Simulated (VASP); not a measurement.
These are PBEsol GGA, VASP's PBE PAW potentials (set 64) (plane waves; VASP) values and carry that method's errors.

VASP input:

### POSCAR
```
CdSe
1
    2.1504413573    -3.7246734530    -0.0000000000
    2.1504413573     3.7246734530    -0.0000000000
    0.0000000000    -0.0000000000     7.0129701333
Cd Se
2 2
Direct
  0.6666670000   0.3333330000   0.4472958029
  0.3333330000   0.6666670000   0.9472958029
  0.6666670000   0.3333330000   0.9287041971
  0.3333330000   0.6666670000   0.4287041971
```

KPOINTS:
```
Automatic
0
gamma
  7 7 4
```

**INCAR**
```
SYSTEM=CdSe
PREC=Accurate; ENCUT=400; LREAL=.FALSE.
LASPH=.TRUE.
EDIFF=1E-7; NELM=100; ALGO=Normal
LMAXMIX=4
ISMEAR=0; SIGMA=0.01
GGA=PS
ISIF=2
LWAVE=.FALSE.; LCHARG=.FALSE.
DIPOL=0.123 0.137 0.151
LCALCPOL=.TRUE.
```

POTCAR, in this order: Cd Se (PBE.64 set). Program: vasp_std.

The run wrote:

### OSZICAR
```
       N       E                     dE             d eps       ncg     rms          rms(c)
DAV:   1     0.214308863101E+03    0.21431E+03   -0.15197E+04  1056   0.120E+03
DAV:   2    -0.131034537089E+01   -0.21562E+03   -0.21111E+03  1200   0.322E+02
DAV:   3    -0.123604002671E+02   -0.11050E+02   -0.11023E+02  1242   0.746E+01
DAV:   4    -0.124436978335E+02   -0.83298E-01   -0.83266E-01  1194   0.633E+00
DAV:   5    -0.124444474660E+02   -0.74963E-03   -0.74960E-03  1242   0.548E-01    0.103E+01
DAV:   6    -0.115776634415E+02    0.86678E+00   -0.20805E+00  1342   0.161E+01    0.779E+00
DAV:   7    -0.115266068622E+02    0.51057E-01   -0.81613E-01  1164   0.524E+00    0.300E+00
DAV:   8    -0.115197357399E+02    0.68711E-02   -0.11375E-01  1110   0.400E+00    0.512E-01
DAV:   9    -0.115189323301E+02    0.80341E-03   -0.16001E-02  1170   0.171E+00    0.187E-01
DAV:  10    -0.115188737581E+02    0.58572E-04   -0.13623E-03  1176   0.454E-01    0.643E-02
DAV:  11    -0.115189730859E+02   -0.99328E-04   -0.35330E-04  1140   0.165E-01    0.374E-02
DAV:  12    -0.115189587814E+02    0.14304E-04   -0.12248E-04  1176   0.137E-01    0.140E-02
DAV:  13    -0.115189620565E+02   -0.32751E-05   -0.13494E-05  1134   0.251E-02    0.710E-03
DAV:  14    -0.115189619434E+02    0.11315E-06   -0.27440E-06  1212   0.134E-02    0.224E-03
DAV:  15    -0.115189622579E+02   -0.31458E-06   -0.70948E-07  1194   0.466E-03    0.318E-03
DAV:  16    -0.115189621574E+02    0.10053E-06   -0.28546E-07   968   0.300E-03    0.596E-04
DAV:  17    -0.115189621482E+02    0.92023E-08   -0.19861E-08   588   0.851E-04
   1 F= -.11518962E+02 E0= -.11518962E+02  d E =-.167853E-20
```

OUTCAR:
```
------------------------ aborting loop because EDIFF is reached ----------------------------------------
  FORCE on cell =-STRESS in cart. coord.  units (eV):
  Direction    XX          YY          ZZ          XY          YZ          ZX
  --------------------------------------------------------------------------------------
  Total        4.8367225      4.8367219     -1.9613755      0.0000000      0.0000000      0.0000000
  in kB       68.9785340     68.9785252    -27.9720006      0.0000000      0.0000000      0.0000000
  external PRESSURE =      36.6616862 kB  Pullay stress =       0.0000000 kB
  volume of cell :      112.34
      direct lattice vectors                 reciprocal lattice vectors
     2.150441357 -3.724673453  0.000000000     0.232510409 -0.134239956  0.000000000
     2.150441357  3.724673453  0.000000000     0.232510409  0.134239956  0.000000000
     0.000000000  0.000000000  7.012970133     0.000000000  0.000000000  0.142592936
 POSITION                                       TOTAL-FORCE (eV/Angst)
 -----------------------------------------------------------------------------------
      2.15044     -1.24156      3.13687        -0.000000     -0.000000      0.298823
      2.15044      1.24156      6.64336         0.000000      0.000000      0.298823
      2.15044     -1.24156      6.51297         0.000000     -0.000000     -0.298823
      2.15044      1.24156      3.00649        -0.000000     -0.000000     -0.298823
 -----------------------------------------------------------------------------------
    total drift:                                0.000001      0.001179     -0.000276
  FREE ENERGIE OF THE ION-ELECTRON SYSTEM (eV)
  ---------------------------------------------------
  free  energy   TOTEN  =       -11.5189621482 eV

  energy  without entropy=      -11.5189621482  energy(sigma->0) =      -11.51896215

            Ionic dipole moment: p[ion]=(   -20.12813    -1.87724    10.12357 ) |e| Angst

 Total electronic dipole moment: p[elc]=(    -0.00001     0.00001    -5.70887 ) |e| Angst
```
(Selected blocks of OUTCAR.)

The compound is CdSe in the wurtzite structure. It was relaxed first.
